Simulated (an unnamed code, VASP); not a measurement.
## AlGaN2: VASP beside the unnamed code

Wanted: the spread between two codes on one cell, functional and k mesh. Of the first pair: The structure shown is the start of the unnamed-code relaxation below; VASP solves that cell, so the two are compared at the walk's first step.

Method: plane waves, with VASP 6.6.1 beside it; LDA, in the unnamed code.

## 1. Starting point

The cell holds 16 atoms: 4 Al, 8 N and 4 Ga. Cell: a = 3.138 Å, b = 3.138 Å, c = 17.750 Å, α = 90.0°, β = 90.0°, γ = 90.0°. It derives from AlN and GaN. As first built, before any earlier steps moved the atoms or strained the cell (in the runner's words): kind superlattice; a AlN; b GaN; planes_each 8; in_plane_lattice_ang 4.4375; series ['offset AlN GaN', 4.4375, 'in-plane lattice (Å)']. The structure's axis is c.

Structure file:

```xyz
16
Lattice="3.1378 0.0000 0.0000 0.0000 3.1378 0.0000 0.0000 0.0000 17.7500" Properties=species:S:1:pos:R:3 pbc="T T T"
Al    0.0000    0.0000    0.0000
Al    1.5689    1.5689    2.1458
Al    0.0000    0.0000    4.2915
Al    1.5689    1.5689    6.4373
N     1.5689    0.0000    1.0729
N     0.0000    1.5689    3.2186
N     1.5689    0.0000    5.3644
N     0.0000    1.5689    7.5102
N     1.5689    0.0000    9.7289
N     0.0000    1.5689   12.0207
N     1.5689    0.0000   14.3124
N     0.0000    1.5689   16.6041
Ga    0.0000    0.0000    8.5831
Ga    1.5689    1.5689   10.8748
Ga    0.0000    0.0000   13.1665
Ga    1.5689    1.5689   15.4582
```

## 2. The unnamed code: relaxation, LDA

The unnamed code runs on its default PAW (the set named soft_2) files.

The two programs are compared at the cell with which this relaxation starts, whose forces are those of its first step.

File input.yaml:

```yaml
crystal:
  lattice:
    - [3.137782217, 0.0, 0.0]
    - [0.0, 3.137782217, 0.0]
    - [0.0, 0.0, 17.7499766684]
  atoms:
    - { symbol: Al, position: [0.0, 0.0, 0.0] }
    - { symbol: "N", position: [0.5, 0.0, 0.060444155] }
    - { symbol: Al, position: [0.5, 0.5, 0.1208883101] }
    - { symbol: "N", position: [0.0, 0.5, 0.1813324651] }
    - { symbol: Al, position: [0.0, 0.0, 0.2417766201] }
    - { symbol: "N", position: [0.5, 0.0, 0.3022207752] }
    - { symbol: Al, position: [0.5, 0.5, 0.3626649302] }
    - { symbol: "N", position: [0.0, 0.5, 0.4231090853] }
    - { symbol: Ga, position: [0.0, 0.0, 0.4835532403] }
    - { symbol: "N", position: [0.5, 0.0, 0.5481090853] }
    - { symbol: Ga, position: [0.5, 0.5, 0.6126649302] }
    - { symbol: "N", position: [0.0, 0.5, 0.6772207752] }
    - { symbol: Ga, position: [0.0, 0.0, 0.7417766201] }
    - { symbol: "N", position: [0.5, 0.0, 0.8063324651] }
    - { symbol: Ga, position: [0.5, 0.5, 0.8708883101] }
    - { symbol: "N", position: [0.0, 0.5, 0.935444155] }
kpoints:
  mp_grid: { grid: [8, 8, 2] }
scf:
  occupations: { method: fermi_dirac, width: 0.02 }
  n_extra_bands: 16
hamiltonian:
  xc: lda
  pseudopotentials: { kind: paw }
output:
  forces: true
relax:
  f_tol: 0.03
  max_steps: 40
  cell: { fix: [a, b, angles] }
```

Started as:

```
$ dft run input.yaml --threads 3 --pin off --max-ram 8192MiB --backend cpu --events-out ev --progress --plain --runs-dir out
```

Numbers of over 12 decimals in the logs are rounded to 6 here.

Log:

```text
scf.n_extra_bands = 16 over 52 filled bands (N_el = 104.0): the run solves 68 bands
Engine: dft, x86_64-unknown-linux-gnu
Pseudopotentials: kind: paw
Pseudopotential: Al, paw, valence charge 3, recommended cutoff 420 eV (normal), Al.paw
Pseudopotential: N, paw, valence charge 5, recommended cutoff 420 eV (normal), N.paw
Pseudopotential: Ga, paw, valence charge 13, recommended cutoff 420 eV (normal), Ga.paw
Functional definition: SPW92
  exchange = slater_x
  correlation = pw_c
Crystal: 16 atoms, lattice volume = 174.761 Å³
Basis set: ecut = 420 eV, 3427 PW (Γ)
Bands: 68, of which v1, the nominal top of the filled ones, is band 52 counted from 1 (51 counted from 0)
Symmetry: 4 space group operations
Space group: Pmm2 (ITA 25), of the structure as read, at distance tolerance 5.6e-5 Å
k-points: 50 of 128
Non-local potential: Al, projectors of the file, l = 0: 2, l = 1: 2, l = 2: 1
Non-local potential: N, projectors of the file, l = 0: 2, l = 1: 2, l = 2: 1
Non-local potential: Ga, projectors of the file, l = 0: 2, l = 1: 2, l = 2: 3, l = 3: 1
PAW form: soft (Blöchl's): semilocal exchange-correlation on the pseudo side does not see the compensation charge
PAW frozen core: Al, regenerated for the run's functional, and the local potential with it (the file was generated under x = pbe(κ = 0.804, μ = 0.219515), c = pbe(β = 0.066725))
PAW frozen core: N, regenerated for the run's functional, and the local potential with it (the file was generated under x = pbe(κ = 0.804, μ = 0.219515), c = pbe(β = 0.066725))
PAW frozen core: Ga, regenerated for the run's functional, and the local potential with it (the file was generated under x = pbe(κ = 0.804, μ = 0.219515), c = pbe(β = 0.066725))
PAW one-centre angular grid: Al, 110 points (default); XC on 64 Gauss nodes
PAW one-centre angular grid: N, 110 points (default); XC on 64 Gauss nodes
PAW one-centre angular grid: Ga, 590 points (default); XC on 64 Gauss nodes
Initial density: superposition of atomic densities (neutral atoms: chi_scale 0, normalization atom), corrected by the library's trained network
Initial wavefunctions: pseudopotential atomic-orbital guess
Functional: x = slater, c = lda
SCF iter   1: F=—  HF=-19887.459464 eV  |F-HF|=—  |Δ(HF+E_count)|=         —  Δρ=1.10e-2  dr2=2.78e-1  ethr=1.77e-3  ⟨swp⟩=6.5  Hψ=14213  notcnv=0  defer=151
preconditioner: auto → Resta (q_TF=auto, 2.502 Å⁻¹)  ε∞=4.4  [insulator: Δε(μ)=2.402 eV  Ē_g=15.529 eV  σ=0.020 eV  W_gap=1.00  n_scr=50 (ndim 8)  ℏωp=28.6 eV  f_vac=0.000  D(μ)=0.00/eV (n_scr^D=0)  ε∞_Penn≈4.4]
SCF iter   2: F=—  HF=-19887.398068 eV  |F-HF|=—  |Δ(HF+E_count)|=   6.14e-2  Δρ=4.45e-3  dr2=6.87e-2  ethr=2.68e-4  ⟨swp⟩=2.1  Hψ=4437  notcnv=0  defer=442
SCF iter   3: F=—  HF=-19887.382840 eV  |F-HF|=—  |Δ(HF+E_count)|=   1.52e-2  Δρ=1.34e-3  dr2=9.73e-3  ethr=6.61e-5  ⟨swp⟩=2.0  Hψ=4518  notcnv=0  defer=442
SCF iter   4: F=—  HF=-19887.380996 eV  |F-HF|=—  |Δ(HF+E_count)|=   1.84e-3  Δρ=5.81e-4  dr2=2.94e-3  ethr=9.36e-6  ⟨swp⟩=2.0  Hψ=5792  notcnv=0  defer=442
SCF iter   5: F=—  HF=-19887.380137 eV  |F-HF|=—  |Δ(HF+E_count)|=   8.59e-4  Δρ=3.12e-4  dr2=3.54e-4  ethr=2.82e-6  ⟨swp⟩=2.0  Hψ=5585  notcnv=0  defer=438
SCF iter   6: F=—  HF=-19887.380040 eV  |F-HF|=—  |Δ(HF+E_count)|=   9.74e-5  Δρ=6.02e-5  dr2=9.71e-6  ethr=3.40e-7  ⟨swp⟩=1.6  Hψ=3677  notcnv=0  defer=438
SCF iter   7: F=—  HF=-19887.380072 eV  |F-HF|=—  |Δ(HF+E_count)|=   3.21e-5  Δρ=1.65e-5  dr2=3.51e-7  ethr=9.34e-9  ⟨swp⟩=2.0  Hψ=5760  notcnv=0  defer=438
SCF iter   8: F=—  HF=-19887.380072 eV  |F-HF|=—  |Δ(HF+E_count)|=   4.69e-8  Δρ=9.62e-6  dr2=9.56e-8  ethr=9.62e-11  ⟨swp⟩=4.1  Hψ=11446  notcnv=0
SCF iter   9: F=-19887.380072 eV  HF=-19887.380072 eV  |F-HF|=4.48e-9  |Δ(HF+E_count)|=   1.04e-7  Δρ=2.04e-6  dr2=8.15e-9  ethr=9.19e-11  ⟨swp⟩=4.0  Hψ=11325  notcnv=0
SCF 1 converged in 9 iterations: F = -19887.380072 eV  dr2 = 8.15e-9
  greatest PAW one-centre occupation: 0.996 electrons in one spin orbital (limit 2), on the Ga atom at site 8 (counted from 0), in its partial waves of l = 2
relax step   1: F+E_penalty+E_count = -19887.38007161 eV  Δ(F+E_penalty+E_count) = +0.000e0 eV  max|allowed force component| = 1.140e0 eV/Å  Δτ_max = 0.0000 Å  P = -5.023 GPa  Ω = 174.761 Å³  fix = [a, b, alpha, beta, gamma]  reactions: a -5.031, b -4.634 GPa  (9 SCF iters, dr2 threshold 1.00e-7 eV, accepted)
[...]
relax step   4: F+E_penalty+E_count = -19887.52285676 eV  Δ(F+E_penalty+E_count) = +1.130e-2 eV  max|allowed force component| = 1.332e-2 eV/Å  Δτ_max = 0.0000 Å  P = -1.508 GPa  Ω = 171.477 Å³  fix = [a, b, alpha, beta, gamma]  reactions: a -2.175, b -2.168 GPa  stress off target by 1.82e-1 GPa on what of the cell is left free  SCF on the basis re-selected at this cell (its energy is not comparable with the rows above)  (7 SCF iters)
[...]
relax step   5: F+E_penalty+E_count = -19887.52340447 eV  Δ(F+E_penalty+E_count) = -5.477e-4 eV  max|allowed force component| = 1.083e-3 eV/Å  Δτ_max = 0.0011 Å  P = -1.376 GPa  Ω = 171.364 Å³  energy of the carried Pulay correction = +4.693e-4 eV  fix = [a, b, alpha, beta, gamma]  reactions: a -2.065, b -2.065 GPa  (6 SCF iters, dr2 threshold 8.31e-8 eV, accepted)
[...]
relax step   6: F+E_penalty+E_count = -19887.52294684 eV  Δ(F+E_penalty+E_count) = +4.576e-4 eV  max|allowed force component| = 1.093e-3 eV/Å  Δτ_max = 0.0000 Å  P = -1.379 GPa  Ω = 171.364 Å³  fix = [a, b, alpha, beta, gamma]  reactions: a -2.066, b -2.066 GPa  stress off target by 4.20e-3 GPa on what of the cell is left free  SCF on the basis re-selected at this cell (its energy is not comparable with the rows above)  (8 SCF iters)
basis re-selected at this cell: Δ(F+E_penalty+E_count) = +4.576e-4 eV, ΔP = -0.002 GPa vs the last step (what re-selecting the basis moved, of the pressure what is left beyond the Pulay correction that the steps carried, after the strain that the cell walked since its last selection, with what the two solves' SCF thresholds leave and, on support functions, any second-order correction that the steps lacked; it is no m [...]
SCF converged after 8 iterations
Free energy (F): -19887.522947 eV
Harris-Foulkes:  -19887.522947 eV  (|F-HF|=7.28e-12)
Internal energy: -19887.522947 eV  (E = F + TS)
E sigma→0 (E₀):  -19887.522947 eV
Fermi energy:    9.861025 eV
--- Per-component energies (eV) ---
  E_band       = -5.821393
  E_kinetic    = 1627.593073
  E_local      = -18283.580824  (includes V_loc(G=0)·N_el)
  E_nonlocal   = 2140.729408
  E_hartree    = 8669.955518
  E_xc         = -915.255990
  E_vxc        = -969.091566  (∫ρ·V_xc dr)
  E_paw        = -10387.831937  (= ΣΔE_a)
  E_vpaw       = -1861.382950  (= ΣTr[D̂ρ^β])
  E_aug_tail   = 0.000424  (compensation charges beyond the density's cutoff)
  E_ewald      = -2746.909757
  E_core_change = 7.777138  (= ΣΔE_core)
  E_smearing   = -0.000000  (= −TS)
  E_closure    = 0.000000  (closes the sum)
  Σ components = -19887.522947   (vs F -19887.522947, Δ=0.00e0)
--- Forces (eV/Å), atoms counted from 1 ---
  atom   1  Al     0.00000000     0.00000000     0.00023563
  atom   2  N      0.00000000     0.00000000    -0.00082437
  atom   3  Al     0.00000000     0.00000000     0.00000075
  atom   4  N      0.00000000     0.00000000    -0.00010561
  atom   5  Al     0.00000000     0.00000000    -0.00023661
  atom   6  N      0.00000000     0.00000000     0.00071475
  atom   7  Al     0.00000000     0.00000000    -0.00008781
  atom   8  N      0.00000000     0.00000000    -0.00065868
  atom   9  Ga     0.00000000     0.00000000     0.00100736
  atom  10  N      0.00000000     0.00000000    -0.00095969
  atom  11  Ga     0.00000000     0.00000000    -0.00005352
  atom  12  N      0.00000000     0.00000000     0.00010187
  atom  13  Ga     0.00000000     0.00000000     0.00018266
  atom  14  N      0.00000000     0.00000000     0.00109257
  atom  15  Ga     0.00000000     0.00000000    -0.00090268
  atom  16  N      0.00000000     0.00000000     0.00049224
  max |Σ_I F_I| component: 1.15e-6 eV/Å
--- Stress (GPa, compression-positive) ---
       -2.066195       0.000000       0.000000
        0.000000      -2.065976       0.000000
        0.000000       0.000000      -0.004201
  P = ⅓ Tr σ = -1.3788 GPa (-13.788 kbar)
--- Relaxed structure (4 steps of the walk, 4 accepted, 2 SCFs on fresh bases) ---
  F+E_penalty+E_count = -19887.52294684 eV   max|allowed force component| = 1.093e-3 eV/Å   (the final SCF, on the basis selected at the relaxed cell)
  cell:  # Å, volume = 171.3638 Å³
    - [3.137782217, 0.0, 0.0]
    - [0.0, 3.137782217, 0.0]
    - [0.0, 0.0, 17.404979]
  atoms:
    - { symbol: Al, position: [0.0, 0.0, -0.00288836] }
    - { symbol: N, position: [0.5, 0.0, 0.057741] }
    - { symbol: Al, position: [0.5, 0.5, 0.118510] }
    - { symbol: N, position: [0.0, 0.5, 0.179279] }
    - { symbol: Al, position: [0.0, 0.0, 0.240047] }
    - { symbol: N, position: [0.5, 0.0, 0.300815] }
    - { symbol: Al, position: [0.5, 0.5, 0.361443] }
    - { symbol: N, position: [0.0, 0.5, 0.421497] }
    - { symbol: Ga, position: [0.0, 0.0, 0.486339] }
    - { symbol: N, position: [0.5, 0.0, 0.550752] }
    - { symbol: Ga, position: [0.5, 0.5, 0.615004] }
    - { symbol: N, position: [0.0, 0.5, 0.679274] }
    - { symbol: Ga, position: [0.0, 0.0, 0.743545] }
    - { symbol: N, position: [0.5, 0.0, 0.807798] }
    - { symbol: Ga, position: [0.5, 0.5, 0.872212] }
    - { symbol: N, position: [0.0, 0.5, 0.937056] }
```

Run time: 82 s. Hardware: 3 threads of Intel Xeon at 2.80GHz (Skylake/Cascade Lake), shared host; peak memory 0.81 GiB.

In the SCF lines HF is the Harris–Foulkes energy and dr2 the Hartree energy of the density residual, in eV; the loop may stop once dr2 is under the threshold and the program's other checks hold. Hψ counts applications of the Hamiltonian.

(Continued in part 2 of 2.)

[Lines on the potential files, build, host, timing and source positions are cut from VASP's logs without a mark.]

[Logs are printed without paths, hosts, clocks, repeated set-up lines and the standing remarks that a program may print on its own settings, such as how far it seeks lower states.]

[Hosts, paths, dates, database ids (printed as entryN), source tags and the programs' standing remarks are cut or masked in the printed files.]

[VASP runs that did not converge can be left out without a line of their own.]
